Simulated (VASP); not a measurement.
## Mo5Pd11: core-level shifts

Wanted: the chemical shifts that photoemission would resolve in Mo5Pd11.

Main program and level: VASP 6.6.1; PBE; plane waves and PAW (Mo_sv, Pd), in the first sound run; inputs show where later runs differ.

## Step 1: The structure

It takes space group C2 (No. 5, monoclinic). Conventional cell: a = 9.685 Å, b = 11.183 Å, c = 4.842 Å, α = 90.00°, β = 109.47°, γ = 90.00°. Nearest to Mo lie 9 Pd at 2.80 Å and 3 Mo at 2.80 Å. Mo has 7 Pd at 2.80 Å and 5 Mo at 2.80 Å nearest. Nearest to Mo lie 10 Pd at 2.80 Å and 2 Mo at 2.80 Å. Mo has 10 Pd at 2.80 Å and 2 Mo at 2.80 Å nearest. Nearest to Pd lie 5 Mo at 2.80 Å and 7 Pd at 2.80 Å. Nearest to Pd lie 9 Pd at 2.80 Å and 3 Mo at 2.80 Å. It derives from Pd. Random alloy: site Pd, solute Mo, share 0.3125, order random, lattice volume linear between typed atomic volumes. Farther neighbours are not listed.

Structure file:

```xyz
16
Lattice="-7.9075 0.0000 0.0000 5.9306 -5.9306 3.9537 7.9075 7.9075 0.0000" Properties=species:S:1:pos:R:3 pbc="T T T"
Mo    3.9537   -1.9769    1.9769
Mo    5.9306    0.0000    1.9769
Mo    0.0000    0.0000    0.0000
Mo   -3.9537    0.0000    0.0000
Mo    0.0000    3.9537    0.0000
Pd    7.9075    1.9769    1.9769
Pd    9.8844    3.9537    1.9769
Pd    1.9769    1.9769    0.0000
Pd    3.9537    3.9537    0.0000
Pd    5.9306    5.9306    0.0000
Pd    0.0000   -1.9769    1.9769
Pd    1.9769    0.0000    1.9769
Pd    3.9537    1.9769    1.9769
Pd    5.9306    3.9537    1.9769
Pd   -1.9769    1.9769    0.0000
Pd    1.9769    5.9306    0.0000
```

## Step 2: Relaxation

The atoms are relaxed first inside the given cell, which is kept (ISIF = 0), since core levels depend on the positions.

The input, INCAR:

```
SYSTEM = Mo5Pd11
PREC = Normal
ENCUT = 330
EDIFF = 1E-05
NELM = 100
ISMEAR = 0
SIGMA = 0.1
LREAL = Auto
ALGO = Fast
GGA = PE
NBANDS = 111
LASPH = .TRUE.
LWAVE = .FALSE.
LCHARG = .FALSE.
KPAR = 8
IBRION = 2
NSW = 50
ISIF = 0
EDIFFG = -0.05
```

The input, POSCAR:

```
Mo5Pd11
1.0
   -7.9074828055      0.0000000000      0.0000000000
    5.9306121042     -5.9306121042      3.9537414028
    7.9074828055      7.9074828055      0.0000000000
Mo Pd
5 11
Direct
    0.0000000000      0.5000000000      0.1250000000
    0.0000000000      0.5000000000      0.3750000000
    0.0000000000      0.0000000000      0.0000000000
    0.5000000000      0.0000000000      0.0000000000
    0.5000000000      0.0000000000      0.5000000000
    0.0000000000      0.5000000000      0.6250000000
    0.0000000000      0.5000000000      0.8750000000
    0.0000000000      0.0000000000      0.2500000000
    0.0000000000      0.0000000000      0.5000000000
    0.0000000000      0.0000000000      0.7500000000
    0.5000000000      0.5000000000      0.1250000000
    0.5000000000      0.5000000000      0.3750000000
    0.5000000000      0.5000000000      0.6250000000
    0.5000000000      0.5000000000      0.8750000000
    0.5000000000      0.0000000000      0.2500000000
    0.5000000000      0.0000000000      0.7500000000
```

The input, KPOINTS:

```
Automatic mesh
0
Gamma
7 5 7
0 0 0
```

Potentials, in the order of the species: Mo_sv and Pd (PBE family, release 64).

Run with:

```bash
$ mpirun -np 8 vasp_std
```

What it wrote:

```text
[banner, memory and clock lines left out]
running    8 mpi-ranks, on    1 nodes
 distrk:  each k-point on    1 cores,    8 groups
 distr:  one band on    1 cores,    1 groups

 POSCAR found type information on POSCAR MoPd
 POSCAR found :  2 types and      16 ions
|                                                                             |
|           W    W    AA    RRRRR   N    N  II  N    N   GGGG   !!!           |
|           W    W   A  A   R    R  NN   N  II  NN   N  G    G  !!!           |
|           W    W  A    A  R    R  N N  N  II  N N  N  G       !!!           |
|           W WW W  AAAAAA  RRRRR   N  N N  II  N  N N  G  GGG   !            |
|           WW  WW  A    A  R   R   N   NN  II  N   NN  G    G                |
|           W    W  A    A  R    R  N    N  II  N    N   GGGG   !!!           |
|                                                                             |
|     For optimal performance we recommend to set                             |
|       NCORE = 2 up to number-of-cores-per-socket                            |
|     NCORE specifies how many cores store one orbital (NPAR=cpu/NCORE).      |
|     This setting can greatly improve the performance of VASP for DFT.       |
|     The default, NCORE=1 might be grossly inefficient on modern             |
|     multi-core architectures or massively parallel machines. Do your        |
|     Unfortunately you need to use the default for GW and RPA                |
|     calculations (for HF NCORE is supported but not extensively tested      |
|     yet).                                                                   |
|                                                                             |

 LDA part: xc-table for (Slater+PW92), standard interpolation
 POSCAR, INCAR and KPOINTS ok, starting setup
 FFT: planning ... GRIDC
 FFT: planning ... GRID_SOFT
 FFT: planning ... GRID
 WAVECAR not read
 entering main loop
       N       E                     dE             d eps       ncg     rms          rms(c)
DAV:   1     0.130677781920E+04    0.13068E+04   -0.76004E+04 16864   0.116E+03
DAV:   2    -0.608868774656E+02   -0.13677E+04   -0.13087E+04 17134   0.372E+02
DAV:   3    -0.119198488466E+03   -0.58312E+02   -0.55037E+02 18445   0.729E+01
DAV:   4    -0.120569044207E+03   -0.13706E+01   -0.13553E+01 17924   0.102E+01
DAV:   5    -0.120594922220E+03   -0.25878E-01   -0.25860E-01 18168   0.139E+00    0.354E+01
RMM:   6    -0.114216370043E+03    0.63786E+01   -0.22632E+01 15984   0.155E+01    0.153E+01
RMM:   7    -0.116923279329E+03   -0.27069E+01   -0.12732E+01 16015   0.930E+00    0.162E+01
RMM:   8    -0.112617799437E+03    0.43055E+01   -0.41921E+00 15986   0.574E+00    0.507E+00
RMM:   9    -0.112623560030E+03   -0.57606E-02   -0.10438E+00 16526   0.232E+00    0.369E+00
RMM:  10    -0.112547969138E+03    0.75591E-01   -0.26825E-01 16183   0.142E+00    0.193E+00
RMM:  11    -0.112535891628E+03    0.12078E-01   -0.10480E-01 16216   0.870E-01    0.121E+00
RMM:  12    -0.112527306300E+03    0.85853E-02   -0.39721E-02 16682   0.503E-01    0.721E-01
RMM:  13    -0.112520135338E+03    0.71710E-02   -0.13107E-02 16446   0.306E-01    0.203E-01
RMM:  14    -0.112520123638E+03    0.11700E-04   -0.40120E-03 18279   0.130E-01    0.128E-01
RMM:  15    -0.112520018087E+03    0.10555E-03   -0.87223E-04 17283   0.679E-02    0.525E-02
RMM:  16    -0.112520019580E+03   -0.14932E-05   -0.21442E-04 16053   0.343E-02    0.335E-02
RMM:  17    -0.112520012045E+03    0.75354E-05   -0.53725E-05 13255   0.186E-02
   1 F= -.11252001E+03 E0= -.11247982E+03  d E =-.112520E+03
 curvature:   0.00 expect dE= 0.000E+00 dE for cont linesearch  0.000E+00
 trial: gam= 0.00000 g(F)=  0.178E+00 g(S)=  0.000E+00 ort = 0.000E+00 (trialstep = 0.100E+01)
 search vector abs. value=  0.178E+00
 bond charge predicted
       N       E                     dE             d eps       ncg     rms          rms(c)
DAV:   1    -0.112501120837E+03    0.18899E-01   -0.52028E+01 15984   0.278E+01    0.138E+00
RMM:   2    -0.112672320264E+03   -0.17120E+00   -0.16567E+00 15989   0.477E+00    0.126E+00
RMM:   3    -0.112663126811E+03    0.91935E-02   -0.17231E-01 15991   0.149E+00    0.602E-01
RMM:   4    -0.112663140472E+03   -0.13660E-04   -0.32190E-02 16196   0.618E-01    0.440E-01
RMM:   5    -0.112661738244E+03    0.14022E-02   -0.84990E-03 16228   0.316E-01    0.271E-01
RMM:   6    -0.112661847483E+03   -0.10924E-03   -0.32483E-03 16317   0.173E-01    0.241E-01
RMM:   7    -0.112661265027E+03    0.58246E-03   -0.14179E-03 16027   0.121E-01    0.819E-02
RMM:   8    -0.112661296020E+03   -0.30993E-04   -0.46793E-04 16428   0.643E-02    0.709E-02
RMM:   9    -0.112661237805E+03    0.58215E-04   -0.15588E-04 16211   0.379E-02    0.297E-02
RMM:  10    -0.112661229217E+03    0.85880E-05   -0.52134E-05 12613   0.191E-02
   2 F= -.11266123E+03 E0= -.11262198E+03  d E =-.141217E+00
[... from here on, the cycles between the ionic steps are left out ...]
   3 F= -.11272868E+03 E0= -.11269066E+03  d E =-.208670E+00
   4 F= -.11278261E+03 E0= -.11274535E+03  d E =-.539226E-01
   5 F= -.11281594E+03 E0= -.11277931E+03  d E =-.872597E-01
   6 F= -.11281620E+03 E0= -.11277960E+03  d E =-.875220E-01
   7 F= -.11283115E+03 E0= -.11279459E+03  d E =-.149491E-01
   8 F= -.11283290E+03 E0= -.11279635E+03  d E =-.166991E-01
   9 F= -.11283293E+03 E0= -.11279637E+03  d E =-.167256E-01
 curvature:  -1.37 expect dE=-0.257E-02 dE for cont linesearch -0.100E-04
 trial: gam= 0.13604 g(F)=  0.188E-02 g(S)=  0.000E+00 ort =-0.332E-03 (trialstep = 0.179E+01)
 search vector abs. value=  0.207E-02
 bond charge predicted
       N       E                     dE             d eps       ncg     rms          rms(c)
DAV:   1    -0.112830560510E+03    0.23698E-02   -0.18791E+00 15998   0.495E+00    0.185E-01
RMM:   2    -0.112834639541E+03   -0.40790E-02   -0.40863E-02 15984   0.785E-01    0.131E-01
RMM:   3    -0.112834831126E+03   -0.19158E-03   -0.46247E-03 15989   0.244E-01    0.971E-02
RMM:   4    -0.112834781536E+03    0.49590E-04   -0.83587E-04 16235   0.101E-01    0.647E-02
RMM:   5    -0.112834752487E+03    0.29049E-04   -0.20621E-04 16104   0.499E-02    0.515E-02
RMM:   6    -0.112834719010E+03    0.33477E-04   -0.13900E-04 15376   0.370E-02    0.254E-02
RMM:   7    -0.112834717969E+03    0.10413E-05   -0.55164E-05 14321   0.236E-02
  10 F= -.11283472E+03 E0= -.11279804E+03  d E =-.178796E-02
 trial-energy change:   -0.001788  1 .order   -0.001724   -0.003288   -0.000161
 step:   1.8734(harm=  1.8839)  dis= 0.00797  next Energy=  -112.834722 (dE=-0.179E-02)
 reached required accuracy - stopping structural energy minimisation
```

Wall time 12 min (8 MPI ranks of Intel Xeon 6975P-C (Granite Rapids), shared host); peak memory 6.1 GiB; 1.6 h of CPU time.

The logs omit lines about the potential files and the build; timing stands in the text.

Parts of OUTCAR (step 2):

```text
ion  position               nearest neighbor table
   1  0.000  0.500  0.125-  10 2.80   9 2.80  10 2.80   9 2.80  12 2.80  14 2.80   2 2.80   7 2.80
                             4 2.80  15 2.80  16 2.80   5 2.80
   2  0.000  0.500  0.375-   3 2.80  10 2.80   3 2.80  10 2.80  13 2.80  11 2.80   1 2.80   6 2.80
                            16 2.80   4 2.80  15 2.80   5 2.80
   3  0.000  0.000  0.000-   6 2.80   2 2.80   6 2.80   2 2.80  15 2.80  16 2.80   8 2.80  10 2.80
                            11 2.80  13 2.80  14 2.80  12 2.80
   4  0.500  0.000  0.000-  13 2.80  12 2.80  13 2.80  12 2.80  16 2.80  10 2.80   8 2.80  15 2.80
                             6 2.80   7 2.80   1 2.80   2 2.80
   5  0.500  0.000  0.500-  11 2.80  14 2.80  11 2.80  14 2.80  16 2.80   8 2.80  10 2.80  15 2.80
                             1 2.80   2 2.80   6 2.80   7 2.80
   6  0.000  0.500  0.625-   8 2.80   3 2.80   8 2.80   3 2.80  14 2.80  12 2.80   2 2.80   7 2.80
                             5 2.80  16 2.80  15 2.80   4 2.80
   7  0.000  0.500  0.875-   9 2.80   8 2.80   9 2.80   8 2.80  11 2.80  13 2.80   1 2.80   6 2.80
                             5 2.80  15 2.80  16 2.80   4 2.80
   8  0.000  0.000  0.250-   7 2.80   6 2.80   7 2.80   6 2.80   9 2.80   4 2.80   3 2.80   5 2.80
                            13 2.80  11 2.80  14 2.80  12 2.80
   9  0.000  0.000  0.500-   1 2.80   7 2.80   1 2.80   7 2.80  16 2.80  15 2.80   8 2.80  10 2.80
                            13 2.80  11 2.80  12 2.80  14 2.80
  10  0.000  0.000  0.750-   2 2.80   1 2.80   2 2.80   1 2.80   9 2.80   5 2.80   3 2.80   4 2.80
                            14 2.80  12 2.80  13 2.80  11 2.80
  11  0.500  0.500  0.125-  16 2.80   5 2.80  16 2.80   5 2.80  14 2.80   7 2.80   2 2.80  12 2.80
                             3 2.80  10 2.80   9 2.80   8 2.80
  12  0.500  0.500  0.375-   4 2.80  16 2.80   4 2.80  16 2.80  13 2.80   1 2.80   6 2.80  11 2.80
                             3 2.80  10 2.80   8 2.80   9 2.80
  13  0.500  0.500  0.625-  15 2.80   4 2.80  15 2.80   4 2.80  14 2.80   2 2.80   7 2.80  12 2.80
                             8 2.80   9 2.80  10 2.80   3 2.80
  14  0.500  0.500  0.875-   5 2.80  15 2.80   5 2.80  15 2.80  13 2.80   6 2.80   1 2.80  11 2.80
                             8 2.80   9 2.80  10 2.80   3 2.80
  15  0.500  0.000  0.250-  14 2.80  13 2.80  14 2.80  13 2.80   9 2.80   3 2.80   4 2.80   5 2.80
                             1 2.80   7 2.80   2 2.80   6 2.80
  16  0.500  0.000  0.750-  12 2.80  11 2.80  12 2.80  11 2.80   5 2.80   9 2.80   3 2.80   4 2.80
                             2 2.80   6 2.80   7 2.80   1 2.80

  LATTYP: Found a base centered monoclinic cell.
 ALAT       =     9.6846490119
 B/A-ratio  =     1.1547005384
 C/A-ratio  =     0.5000000000
 COS(beta)  =    -0.3333333333

 Subroutine GETGRP returns: Found  2 space group operations
 (whereof  2 operations were pure point group operations)

The static configuration has the point symmetry C_2 .

 Found     72 irreducible k-points:

   k-points           NKPTS =     72   k-points in BZ     NKDIM =     72   number of bands    NBANDS=    111

   dimension x,y,z NGX =    36 NGY =   42 NGZ =   50
   dimension x,y,z NGXF=    72 NGYF=   84 NGZF=  100

   ENCUT  =  330.0 eV  24.25 Ry    4.92 a.u.  11.71 13.73 16.56*2*pi/ulx,y,z

   NELECT =     180.0000    total number of electrons

 k-points in reciprocal lattice and weights: Automatic mesh
   0.00000000  0.00000000  0.00000000       0.004
   0.14285714 -0.00000000  0.00000000       0.008
   0.28571429 -0.00000000  0.00000000       0.008
   0.42857143  0.00000000  0.00000000       0.008
   0.00000000  0.20000000  0.00000000       0.008
   0.14285714  0.20000000  0.00000000       0.008
   0.28571429  0.20000000  0.00000000       0.008
   0.42857143  0.20000000  0.00000000       0.008
  -0.42857143  0.20000000  0.00000000       0.008
[...]
-0.28571429  0.40000000  0.42857143       0.016
  -0.14285714  0.40000000  0.42857143       0.016

 average (electrostatic) potential at core
       1 -71.3176       2 -71.0211       3 -71.5506       4 -71.3676       5 -71.3676
       6 -70.1702       7 -69.8358       8 -70.0271       9 -69.9186      10 -70.5330
      11 -70.3308      12 -70.3570      13 -70.3308      14 -70.3570      15 -70.2344
      16 -70.2344

 E-fermi :  10.5364

 k-point     1 :       0.0000    0.0000    0.0000
  band No.  band energies     occupation
    ...
     85       9.8705      2.00000
     86      10.0215      2.00000
     87      10.0451      2.00000
     88      10.3371      1.99517
     89      10.4383      1.83449
     90      10.6543      0.09552
     91      10.7118      0.01313
     92      10.9788      0.00000
     93      11.2163      0.00000
     94      11.2621      0.00000
    ...

 k-point     2 :       0.1429   -0.0000    0.0000
  band No.  band energies     occupation
    ...
     86       9.7913      2.00000
     87       9.9821      2.00000
     88      10.0944      2.00000
     89      10.2998      1.99918
     90      10.4337      1.85374
     91      10.7020      0.01920
     92      10.7998      0.00020
     93      10.9740      0.00000
     94      11.1045      0.00000
     95      11.1595      0.00000
    ...

 k-point     3 :       0.2857   -0.0000    0.0000
  band No.  band energies     occupation
    ...
     87      10.1473      2.00000
     88      10.3315      1.99625
     89      10.4338      1.85311
     90      10.5427      0.92861
     91      10.5534      0.80992
     92      10.6745      0.05076
     93      11.0319      0.00000
     94      11.1582      0.00000
     95      11.2575      0.00000
     96      11.4100      0.00000
    ...

  energy-cutoff  :      330.00
  volume of cell :      247.22
      direct lattice vectors                 reciprocal lattice vectors
    -7.907482805  0.000000000  0.000000000    -0.126462494  0.126462494  0.379387483
     5.930612104 -5.930612104  3.953741403     0.000000000  0.000000000  0.252924989
     7.907482805  7.907482805  0.000000000     0.000000000  0.126462494  0.189693742

 POSITION                                       TOTAL-FORCE (eV/Angst)
 -----------------------------------------------------------------------------------
      3.93462     -1.99599      1.97687        -0.007958     -0.007958      0.000000
      5.94363      0.01302      1.97687         0.013052      0.013052      0.000000
      0.02224      0.02224      0.00000         0.005761      0.005761      0.000000
     -3.89222     -0.06730      0.20789         0.000629      0.008115      0.003315
      5.86331     -1.91535      3.74585         0.008115      0.000629     -0.003315
      7.90193      1.97132      1.97687        -0.015516     -0.015516      0.000000
      9.86421      3.93360      1.97687         0.007944      0.007944      0.000000
      1.95311      1.95311      0.00000        -0.002167     -0.002167      0.000000
      3.96822      3.96822      0.00000         0.001473      0.001473      0.000000
      5.97014      5.97014      0.00000        -0.008325     -0.008325      0.000000
     -0.00618     -1.99281      1.95385         0.003476      0.011412     -0.019539
      1.97906      0.01575      1.97448        -0.006952     -0.004283      0.013362
      3.93781      1.97069      1.99989         0.011412      0.003476      0.019539
      5.94637      3.95593      1.97926        -0.004283     -0.006952     -0.013362
      3.97068     -3.98144      3.94845         0.006010     -0.012670      0.005895
      1.94917      5.94755      0.00529        -0.012670      0.006010     -0.005895
 -----------------------------------------------------------------------------------
    total drift:                                0.000127      0.000358     -0.000063

  FREE ENERGIE OF THE ION-ELECTRON SYSTEM (eV)
  ---------------------------------------------------
  free  energy   TOTEN  =      -112.8347179692 eV

  energy  without entropy=     -112.7613629028  energy(sigma->0) =     -112.79804044

 reached required accuracy - stopping structural energy minimisation

[... 3 further parts left out ...]
```

CONTCAR:

```
Mo5Pd11
   1.00000000000000
    -7.9074828054999999    0.0000000000000000    0.0000000000000000
     5.9306121041999997   -5.9306121041999997    3.9537414028000000
     7.9074828054999999    7.9074828054999999    0.0000000000000000
  Mo              Pd
     5    11
Direct
     0.0000000000000000    0.5000000000000000    0.1225822580042283
     0.0000000000000000    0.5000000000000000    0.3766468146432342
     0.0000000000000000    0.0000000000000000    0.0028129485033936
     0.5625818042216305    0.0525817599593852    0.0309256370491233
     0.4374181957783695    0.9474182400406147    0.4683438328274929
     0.0000000000000000    0.5000000000000000    0.6242983591981613
     0.0000000000000000    0.5000000000000000    0.8724530149305505
     0.0000000000000000    0.0000000000000000    0.2469949671083359
     0.0000000000000000    0.0000000000000000    0.5018312707277226
     0.0000000000000000    0.0000000000000000    0.7549992418391743
     0.4900335446819165    0.4941785263189179    0.1186186452883155
     0.5008073354622804    0.4993945966214655    0.3765383131950076
     0.5099664553180834    0.5058214736810821    0.6285851006063988
     0.4991926645377197    0.5006054033785343    0.8757309777327272
     0.4923479944937066    0.9986622877254797    0.2454933064199201
     0.5076520055062934    0.0013377122745204    0.7531453119262134
```

The run keeps the 2 symmetry operations of its start, so it cannot find a distortion of lower symmetry.

The steps of the relaxation:

```
step  energy less that of the first step (eV)  largest force (eV/Å)
   1                                   0.0000                1.0554
   2                                  -0.1412                0.7860
   3                                  -0.2087                0.4906
   4                                  -0.2626                0.3665
   5                                  -0.2959                0.1962
   6                                  -0.2962                0.1963
   7                                  -0.3111                0.0753
   8                                  -0.3129                0.0899
   9                                  -0.3129                0.0964
  10                                  -0.3147                0.0229
```

The atoms that moved most (Å):

```
atom      dx      dy      dz  length
 Mo5  -0.067   0.062  -0.208   0.227
 Mo4   0.062  -0.067   0.208   0.227
Pd10   0.040   0.040   0.000   0.056
 Pd8  -0.024  -0.024   0.000   0.034
Pd16  -0.028   0.017   0.005   0.033
Pd15   0.017  -0.028  -0.005   0.033
 Mo3   0.022   0.022   0.000   0.031
Pd13  -0.016  -0.006   0.023   0.029
```

Final coordinates:

```cif
data_structure
_symmetry_space_group_name_H-M 'P 1'
_symmetry_Int_Tables_number 1
_cell_length_a 7.9075
_cell_length_b 9.2723
_cell_length_c 11.1829
_cell_angle_alpha 90.000
_cell_angle_beta 135.000
_cell_angle_gamma 129.762
_cell_volume 247.22
loop_
_atom_site_label
_atom_site_type_symbol
_atom_site_fract_x
_atom_site_fract_y
_atom_site_fract_z
_atom_site_occupancy
Mo1 Mo 0.00000 0.50000 0.12258 1
Mo2 Mo 0.00000 0.50000 0.37665 1
Mo3 Mo 0.00000 0.00000 0.00281 1
Mo4 Mo 0.56258 0.05258 0.03093 1
Mo5 Mo 0.43742 0.94742 0.46834 1
Pd6 Pd 0.00000 0.50000 0.62430 1
Pd7 Pd 0.00000 0.50000 0.87245 1
Pd8 Pd 0.00000 0.00000 0.24699 1
Pd9 Pd 0.00000 0.00000 0.50183 1
Pd10 Pd 0.00000 0.00000 0.75500 1
Pd11 Pd 0.49003 0.49418 0.11862 1
Pd12 Pd 0.50081 0.49939 0.37654 1
Pd13 Pd 0.50997 0.50582 0.62859 1
Pd14 Pd 0.49919 0.50061 0.87573 1
Pd15 Pd 0.49235 0.99866 0.24549 1
Pd16 Pd 0.50765 0.00134 0.75315 1
```

This step gave:

| Property | Result |
| --- | --- |
| free energy (TOTEN) | -112.8347 eV |
| energy at zero smearing | -112.7980 eV |
| Fermi energy | 10.54 eV |

At PBE, with these data sets, the largest force is down to 0.023 eV/Å.

(Continued in part 2 of 3.)

[Lines on the potential files, build, host, timing and source positions are cut from VASP's logs without a mark.]

[Logs are printed without paths, hosts, clocks, repeated set-up lines and the standing remarks that a program may print on its own settings, such as how far it seeks lower states.]

[Hosts, paths, dates, database ids (printed as entryN), source tags and the programs' standing remarks are cut or masked in the printed files.]
